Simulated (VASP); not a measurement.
NiAuF5: density of states with PBE

The system is NiAuF5.

```
Au F Ni
1.0
     5.48656    0.00000    0.00000
     0.03186    4.93443    0.00000
    -0.56015   -1.10728    3.45798
Au F Ni
1 5 1
Direct
  0.00000 0.00000 0.00000
  0.13890 0.27170 0.80310
  0.86110 0.72830 0.19690
  0.50000 0.50000 0.50000
  0.68600 0.14160 0.88710
  0.31400 0.85840 0.11290
  0.50000 0.50000 0.00000
```

The cell was built by a generator and needn't be a form met in nature.

```yaml
Program: VASP 6.6.1
Task: density of states
Functional: PBE
Potentials_or_basis: VASP PAW PBE potentials, release 64 (Au, F, Ni)
Cutoff: 520 eV
k_mesh: 4 × 4 × 5
Occupations: fermi-dirac, width 0.1 eV
Spin: no spin polarisation
Dipole_correction: no
k_mesh_for_the_DOS: 6 × 6 × 8
Charge: -2
Occupations_for_the_DOS: tetrahedron
Further_INCAR_settings: ALGO = Fast; EDIFF = 1e-06; NELECT = 58.0
```

- Valence electrons inside the program's atomic spheres: Au 10.11; F 6.14, 6.16; Ni 9.39

Levels at points of the mesh, in eV from the Fermi level:
```
           k point  band 27  band 28  band 29  band 30  band 31  band 32
(0.00, 0.00, 0.00)    -1.27    -0.88    -0.69     0.62     0.67     5.04
(0.50, 0.00, 0.00)    -1.06    -0.70    -0.30    -0.30     2.13     2.80
(0.00, 0.50, 0.00)    -1.12    -0.70    -0.36    -0.22     2.43     2.46
(0.50, 0.50, 0.00)    -1.22    -0.90    -0.51    -0.06     3.06     3.47
(0.00, 0.00, 0.50)    -0.73    -0.60     0.19     0.79     3.36     3.88
(0.50, 0.00, 0.50)    -0.64    -0.38    -0.32     0.49     3.60     4.04
(0.00, 0.50, 0.50)    -0.64    -0.35    -0.24     0.45     4.05     4.33
(0.50, 0.50, 0.50)    -0.77    -0.58    -0.33     1.08     4.27     4.61
```

States per cell in windows of 0.5 eV (zero at the Fermi level; states under -8 eV left out):
```csv
from (eV),total,Ni7_d,Au1_d,F2_p,F3_p,F4_p,F5_p
-8.0,3.27,0.08,0.28,0.54,0.54,0.33,0.34
-7.5,3.37,0.09,0.13,0.49,0.49,0.48,0.44
-7.0,5.25,0.10,0.14,0.73,0.73,1.28,0.58
-6.5,3.35,0.04,0.05,0.54,0.54,0.55,0.49
-6.0,0.00,0.00,0.00,0.00,0.00,0.00,0.00
-5.5,0.16,0.00,0.10,0.00,0.00,0.00,0.00
-5.0,1.85,0.01,1.24,0.07,0.07,0.01,0.03
-4.5,3.29,0.05,2.06,0.19,0.19,0.02,0.24
-4.0,2.89,0.05,1.72,0.25,0.25,0.02,0.17
-3.5,0.00,0.00,0.00,0.00,0.00,0.00,0.00
-3.0,0.00,0.00,0.00,0.00,0.00,0.00,0.00
-2.5,0.00,0.00,0.00,0.00,0.00,0.00,0.00
-2.0,0.21,0.18,0.01,0.00,0.00,0.00,0.00
-1.5,4.27,3.65,0.19,0.03,0.03,0.06,0.04
-1.0,3.77,2.78,0.40,0.06,0.06,0.12,0.06
-0.5,1.67,1.15,0.18,0.05,0.05,0.02,0.04
0.0,1.33,0.64,0.30,0.06,0.06,0.03,0.05
0.5,0.75,0.37,0.14,0.03,0.03,0.03,0.04
1.0,0.16,0.01,0.02,0.00,0.00,0.00,0.00
1.5,0.24,0.01,0.02,0.01,0.01,0.01,0.01
2.0,0.41,0.02,0.04,0.01,0.01,0.01,0.02
2.5,0.47,0.02,0.03,0.02,0.02,0.01,0.02
3.0,0.58,0.01,0.03,0.03,0.03,0.01,0.02
3.5,0.67,0.01,0.03,0.03,0.03,0.01,0.02
4.0,0.79,0.01,0.03,0.04,0.04,0.01,0.02
4.5,0.94,0.01,0.03,0.04,0.04,0.01,0.03
5.0,0.70,0.01,0.02,0.03,0.03,0.01,0.02
5.5,0.89,0.01,0.02,0.03,0.03,0.03,0.03
6.0,0.60,0.01,0.01,0.02,0.02,0.02,0.02
6.5,0.96,0.01,0.01,0.03,0.03,0.03,0.03
7.0,0.43,0.00,0.01,0.01,0.01,0.01,0.01
7.5,0.12,0.00,0.00,0.00,0.00,0.00,0.00
```

Run time: 7.1 min on 1 thread of Intel(R) Xeon(R) Platinum 8488C (Sapphire Rapids) (shared host), peak memory 0.51 GiB.

Caveat: the k mesh is coarse (spacing up to 0.36 Å⁻¹), so the values aren't converged; the cell carries a net charge on a neutralising background, which shifts energy and pressure; the cell is charged against a uniform background, so pressure and absolute levels hang on convention; the run has no spin polarisation; semilocal functionals often make such compounds metallic where correlation or magnetic order opens a gap, which also shifts bond lengths. The run has no spin-orbit coupling, so splittings on Au are missing.
